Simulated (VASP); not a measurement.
Method: PBEsol GGA, VASP's PBE PAW potentials (set 64) (plane waves; VASP).

VASP ran on this input.

KPOINTS:
```
Automatic mesh
0
Gamma
6 6 7
0 0 0
```

### INCAR
```
LCHARG=F
IBRION=2   ! conjugate gradients
LWAVE=F
ISMEAR=1   ! Methfessel-Paxton
NSW=60   ! most ionic steps
ISPIN=2   ! spin-polarised
SIGMA=0.1   ! width (eV)
SYSTEM=CoSn
MAGMOM=...
EDIFF=1E-6
PREC=Accurate
LREAL=F   ! projection in real space or not
LMAXMIX=4
ALGO=Normal   ! blocked Davidson
NELM=100   ! most electronic steps
GGA=PS   ! PBEsol
ISIF=3   ! ions, shape and volume
ENCUT=400   ! plane-wave cut-off (eV)
EDIFFG=-0.02   ! ionic stop
LORBIT=10
LASPH=T   ! aspherical one-centre terms
```

**POSCAR**
```
CoSn
1.0
  2.6112080022  -4.5227448257   0.0000000000
  2.6112080022   4.5227448257   0.0000000000
  0.0000000000   0.0000000000   4.1571798868
Co Sn
3 3
Cartesian
  1.3056040011  -2.2613724129   4.1571798868
  2.6112080022   0.0000000000   4.1571798868
  3.9168120033  -2.2613724129   4.1571798868
  2.6112080022  -4.5227448257   4.1571798868
  2.6112080022   1.5075846237   2.0785899434
  2.6112080022  -1.5075846237   2.0785899434
```

POTCAR, in this order: Co Sn_d (PBE.64 set). Program: vasp_std.

The resulting files:

**OSZICAR**
```
       N       E                     dE             d eps       ncg     rms          rms(c)
DAV:   1     0.645360060116E+03    0.64536E+03   -0.26467E+04  5244   0.209E+03
DAV:   2     0.625144172840E+02   -0.58285E+03   -0.56009E+03  5152   0.531E+02
DAV:   3    -0.335915422964E+02   -0.96106E+02   -0.93061E+02  5326   0.200E+02
DAV:   4    -0.382801799579E+02   -0.46886E+01   -0.46613E+01  5934   0.511E+01
DAV:   5    -0.384191357411E+02   -0.13896E+00   -0.13893E+00  7026   0.789E+00    0.208E+01
DAV:   6    -0.456918192119E+02   -0.72727E+01   -0.43983E+01  6070   0.688E+01    0.279E+01
DAV:   7    -0.368048500704E+02    0.88870E+01   -0.25498E+01  6016   0.523E+01    0.650E+00
DAV:   8    -0.369468458170E+02   -0.14200E+00   -0.23654E+00  5972   0.103E+01    0.455E+00
DAV:   9    -0.369564194070E+02   -0.95736E-02   -0.59799E-01  5926   0.668E+00    0.217E+00
DAV:  10    -0.369755957898E+02   -0.19176E-01   -0.71773E-02  5730   0.306E+00    0.777E-01
DAV:  11    -0.369726208310E+02    0.29750E-02   -0.11363E-02  5896   0.974E-01    0.369E-01
DAV:  12    -0.369721017039E+02    0.51913E-03   -0.21149E-03  6244   0.352E-01    0.119E-01
DAV:  13    -0.369720451904E+02    0.56514E-04   -0.58907E-04  6142   0.233E-01    0.885E-02
DAV:  14    -0.369720651886E+02   -0.19998E-04   -0.13551E-04  6620   0.111E-01    0.245E-02
DAV:  15    -0.369720682272E+02   -0.30386E-05   -0.18222E-05  5924   0.349E-02    0.142E-02
DAV:  16    -0.369720694191E+02   -0.11918E-05   -0.16908E-06  3974   0.152E-02    0.577E-03
DAV:  17    -0.369720698208E+02   -0.40174E-06   -0.61719E-07  3158   0.661E-03
   1 F= -.36972070E+02 E0= -.36973634E+02  d E =-.369721E+02  mag=    -0.0004
       N       E                     dE             d eps       ncg     rms          rms(c)
DAV:   1    -0.369751713041E+02   -0.31019E-02   -0.85294E-02  5868   0.183E+00    0.309E-01
DAV:   2    -0.369735776734E+02    0.15936E-02   -0.57920E-03  6172   0.111E+00    0.209E-01
DAV:   3    -0.369731640887E+02    0.41358E-03   -0.34640E-03  6288   0.693E-01    0.204E-01
DAV:   4    -0.369723485599E+02    0.81553E-03   -0.15382E-03  7012   0.488E-01    0.233E-02
DAV:   5    -0.369723698728E+02   -0.21313E-04   -0.28602E-04  5502   0.166E-01    0.142E-02
DAV:   6    -0.369723699114E+02   -0.38522E-07   -0.22459E-05  7002   0.385E-02    0.803E-03
DAV:   7    -0.369723696861E+02    0.22530E-06   -0.20563E-06  3360   0.145E-02
   2 F= -.36972370E+02 E0= -.36974190E+02  d E =-.299865E-03  mag=    -0.0000
```

File OUTCAR:
```
------------------------ aborting loop because EDIFF is reached ----------------------------------------
  FORCE on cell =-STRESS in cart. coord.  units (eV):
  Direction    XX          YY          ZZ          XY          YZ          ZX
  --------------------------------------------------------------------------------------
  Total        0.0659789      0.0659789     -0.0086599      0.0000000      0.0000000     -0.0000000
  in kB        1.0769139      1.0769139     -0.1413470      0.0000000      0.0000000     -0.0000000
  external PRESSURE =       0.6708269 kB  Pullay stress =       0.0000000 kB
  volume of cell :       98.16
      direct lattice vectors                 reciprocal lattice vectors
     2.608346770 -4.517789027  0.000000000     0.191692303 -0.110673605  0.000000000
     2.608346770  4.517789027 -0.000000000     0.191692303  0.110673605 -0.000000000
    -0.000000000  0.000000000  4.164985656    -0.000000000  0.000000000  0.240096865
 POSITION                                       TOTAL-FORCE (eV/Angst)
 -----------------------------------------------------------------------------------
      3.91252      2.25889     -0.00000        -0.000000      0.000000     -0.000000
      2.60835      0.00000      0.00000        -0.000000      0.000000     -0.000000
      3.91252     -2.25889      0.00000        -0.000000      0.000000     -0.000000
      5.21669      0.00000      0.00000        -0.000000      0.000000     -0.000000
      2.60835      1.50593      2.08249         0.000000     -0.000000      0.000000
      2.60835     -1.50593      2.08249        -0.000000      0.000000      0.000000
 -----------------------------------------------------------------------------------
    total drift:                                0.000000      0.000000      0.000000
  FREE ENERGIE OF THE ION-ELECTRON SYSTEM (eV)
  ---------------------------------------------------
  free  energy   TOTEN  =       -36.9723696861 eV

  energy  without entropy=      -36.9778300142  energy(sigma->0) =      -36.97418980

 total charge

# of ion       s       p       d       tot
------------------------------------------
    1        0.412   0.488   7.492   8.392
    2        0.412   0.488   7.492   8.392
    3        0.412   0.488   7.492   8.392
    4        1.156   1.137  10.051  12.344
    5        1.128   1.290  10.083  12.502
    6        1.128   1.290  10.083  12.502
--------------------------------------------------
tot          4.647   5.183  52.695  62.525

 magnetization (x)

# of ion       s       p       d       tot
------------------------------------------
    1       -0.000  -0.000  -0.000  -0.000
    2       -0.000  -0.000  -0.000  -0.000
    3       -0.000  -0.000  -0.000  -0.000
    4        0.000   0.000   0.000   0.000
    5        0.000   0.000   0.000   0.000
    6        0.000   0.000   0.000   0.000
--------------------------------------------------
tot         -0.000   0.000  -0.000  -0.000

 reached required accuracy - stopping structural energy minimisation
```
(Selected blocks of OUTCAR.)

**CONTCAR**
```
CoSn
   1.00000000000000
     2.6083467704867709   -4.5177890273398384    0.0000000000000000
     2.6083467704867709    4.5177890273398384   -0.0000000000000000
    -0.0000000000000000    0.0000000000000000    4.1649856556012086
  Co              Sn
     3     3
Direct
     0.5000000000000000    1.0000000000000000    0.0000000000000000
     0.5000000000000000    0.5000000000000000    0.0000000000000000
     1.0000000000000000    0.5000000000000000    0.0000000000000000
     1.0000000000000000    1.0000000000000000    0.0000000000000000
     0.3333330000000032    0.6666669999999968    0.5000000000000000
     0.6666669999999968    0.3333330000000032    0.5000000000000000
```

The compound is CoSn in the sg191 structure. This run relaxes it. It started spin-polarised and ended non-magnetic, with no moment on any site. Symmetry was kept, so distortions that lower it aren't found. The start is the result of an earlier pass.
